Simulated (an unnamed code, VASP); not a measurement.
## BeSnSb2: VASP beside the unnamed code

```
Be Sn Sb
1.0
     4.18344    0.00000    0.00000
    -2.09172    3.62296    0.00000
     0.00000    0.00000    7.00757
Be Sn Sb
1 1 2
Direct
  0.33333 0.66667 0.97538
  0.66667 0.33333 0.52595
  0.33333 0.66667 0.33085
  0.66667 0.33333 0.91782
```

Change from the starting cell: hydrostatic strain -2.2%.

Alike in both runs: task single point; functional PBE; k mesh 12 × 12 × 4; occupations fermi-dirac, width 0.02 eV; no spin polarisation.

|  | VASP | unnamed code |
| --- | --- | --- |
| version | VASP 6.6.1 | unnamed code |
| potentials or method | VASP PAW PBE potentials, release 64 (Be, Sn_d, Sb) | plane waves, PAW |
| plane-wave cutoff (eV) | 520 | 420 |
| valence electrons in the cell | 26 | 46 |

|  | VASP | unnamed code | unnamed code less VASP |
| --- | --- | --- | --- |
| pressure (GPa) | 4.7 | 4.6 | -0.12 |
| largest component of the traceless stress (GPa) | 0.53 | 0.54 | +0.005 |
| rms of the force components (eV/Å) | 0.121 | 0.114 | -0.0070 |

Atom by atom the forces differ by 0.007 eV/Å (rms over components). The functional is the same, so the differences come from potentials, cutoffs and numerics. The two sets of potentials don't hold the same shells in valence.

Spin-orbit coupling is left out, which matters for the levels of Sb.

Cost of the runs:

|  | VASP | unnamed code |
| --- | --- | --- |
| wall time | not given | 13 s |
| run on | 1 core | 4 threads |
| processor | Intel Xeon 6975P-C (Granite Rapids) | not recorded |
| launch command | `mpirun -np 1 vasp_std > vasp.out` | `dft run input.yaml --threads 4 --pin off --max-ram 3686MiB --backend cpu --events-out ev --progress --plain --runs-dir out` |

Each run was timed once on a shared host, so it is rough. A run may also have computed things that aren't shown. The unnamed code was a development build.
